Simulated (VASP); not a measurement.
These are PBE GGA, VASP's PBE PAW potentials (set 64) (plane waves; VASP) values and carry that method's errors.

VASP input:

### POSCAR
```
HgTe
1
    0.0000000000     3.3602728693     3.3602728693
    3.3602728693     0.0000000000     3.3602728693
    3.3602728693     3.3602728693     0.0000000000
Hg Te
1 1
Direct
  0.0000000000   0.0000000000   0.0000000000
  0.2500000000   0.2500000000   0.2500000000
```

INCAR:
```
! general
SYSTEM  = HgTe
PREC    = Accurate
ENCUT   = 520
LREAL   = .FALSE.
LASPH   = .TRUE.

! electronic loop
EDIFF   = 1E-6
NELM    = 100
ALGO    = Normal
LMAXMIX = 6

! smearing
ISMEAR  = 0
SIGMA   = 0.05

! functional
GGA     = PE

! output
LWAVE   = .TRUE.
LCHARG  = .FALSE.
```

File KPOINTS:
```
K-points
0
Gamma
6 6 6
0 0 0
```

POTCAR, in this order: Hg Te (PBE.64 set). Program: vasp_std.

Output

OSZICAR:
```
       N       E                     dE             d eps       ncg     rms          rms(c)
DAV:   1     0.108472529459E+03    0.10847E+03   -0.79310E+03   416   0.118E+03
DAV:   2     0.122688699052E+01   -0.10725E+03   -0.10138E+03   446   0.261E+02
DAV:   3    -0.378179773424E+01   -0.50087E+01   -0.49867E+01   501   0.590E+01
DAV:   4    -0.383526443357E+01   -0.53467E-01   -0.53442E-01   576   0.550E+00
DAV:   5    -0.383553305519E+01   -0.26862E-03   -0.26862E-03   501   0.341E-01    0.613E+00
DAV:   6    -0.364117635469E+01    0.19436E+00   -0.47817E-01   471   0.945E+00    0.503E+00
DAV:   7    -0.363612879825E+01    0.50476E-02   -0.93755E-02   466   0.232E+00    0.202E+00
DAV:   8    -0.363577583718E+01    0.35296E-03   -0.86175E-03   426   0.122E+00    0.508E-01
DAV:   9    -0.363583124188E+01   -0.55405E-04   -0.82525E-04   496   0.338E-01    0.976E-02
DAV:  10    -0.363586599805E+01   -0.34756E-04   -0.94947E-05   457   0.966E-02    0.489E-02
DAV:  11    -0.363588092599E+01   -0.14928E-04   -0.28308E-05   466   0.412E-02    0.191E-02
DAV:  12    -0.363588041398E+01    0.51200E-06   -0.36127E-06   486   0.139E-02
   1 F= -.36358804E+01 E0= -.36357019E+01  d E =-.357089E-03
```

OUTCAR:
```
------------------------ aborting loop because EDIFF is reached ----------------------------------------
  FORCE on cell =-STRESS in cart. coord.  units (eV):
  Direction    XX          YY          ZZ          XY          YZ          ZX
  --------------------------------------------------------------------------------------
  Total       -0.4257710     -0.4257710     -0.4257710      0.0000000      0.0000000      0.0000000
  in kB       -8.9894473     -8.9894473     -8.9894473      0.0000000      0.0000000      0.0000000
  external PRESSURE =      -8.9894473 kB  Pullay stress =       0.0000000 kB
  volume of cell :       75.88
      direct lattice vectors                 reciprocal lattice vectors
     0.000000000  3.360272869  3.360272869    -0.148797440  0.148797440  0.148797440
     3.360272869  0.000000000  3.360272869     0.148797440 -0.148797440  0.148797440
     3.360272869  3.360272869  0.000000000     0.148797440  0.148797440 -0.148797440
 POSITION                                       TOTAL-FORCE (eV/Angst)
 -----------------------------------------------------------------------------------
      0.00000      0.00000      0.00000         0.000000      0.000000      0.000000
      1.68014      1.68014      1.68014        -0.000000     -0.000000     -0.000000
 -----------------------------------------------------------------------------------
    total drift:                               -0.000000     -0.000000     -0.000000
  FREE ENERGIE OF THE ION-ELECTRON SYSTEM (eV)
  ---------------------------------------------------
  free  energy   TOTEN  =        -3.6358804140 eV

  energy  without entropy=       -3.6355233253  energy(sigma->0) =       -3.63570187
```
(Selected blocks of OUTCAR.)

The compound is HgTe in the zinc blende structure. The cell is not at its equilibrium volume for these settings: the negative pressure (about -9 kB) means that it would shrink if relaxed.
